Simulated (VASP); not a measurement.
Runs of VASP 6.6.1 on GeH2C. The cell holds a slab with vacuum, 4 atoms: a = 3.253 Å, b = 3.253 Å, c = 32.000 Å, α = 90.00°, β = 90.00°, γ = 120.00°. The cell was built by a generator and needn't be a form met in nature.

```tsv
cell	k mesh	smearing	gap on the mesh (eV)	largest force (eV/Å)
P3m1, 73.29 Å³/atom	9 × 9 × 1	gaussian 0.02 eV	3.35	0.03
P3m1, 73.29 Å³/atom	9 × 9 × 1	gaussian 0.1 eV	3.34	0.03
P3m1, 70.97 Å³/atom	6 × 6 × 1	gaussian 0.1 eV	3.23	1.35
P3m1, 70.97 Å³/atom	9 × 9 × 1	gaussian 0.1 eV	3.23	(a)
the lower layer alone in the bilayer's cell	9 × 9 × 1	gaussian 0.05 eV	3.34	0.03
```

Alike in all rows: task single point; level PBE+D3(BJ); potentials or basis VASP PAW PBE potentials, release 64 (C, Ge_d, H); no spin polarisation; cutoff (eV) 520.

Question: Fill in the values left out.

Answer: (a) 1.34.

A k mesh can miss the band edges, and the runs leave out spin-orbit coupling on Ge.

Timing: 5 timed runs behind this (PBE+D3(BJ) single point; inputs of 4 atoms) needed 42 s to 1.9 min of wall time each (median 77 s), on one MPI rank of Intel Xeon Platinum 8259CL (Skylake/Cascade Lake) or Intel Xeon Platinum 8488C (Sapphire Rapids). The hosts were shared, so the times are rough.
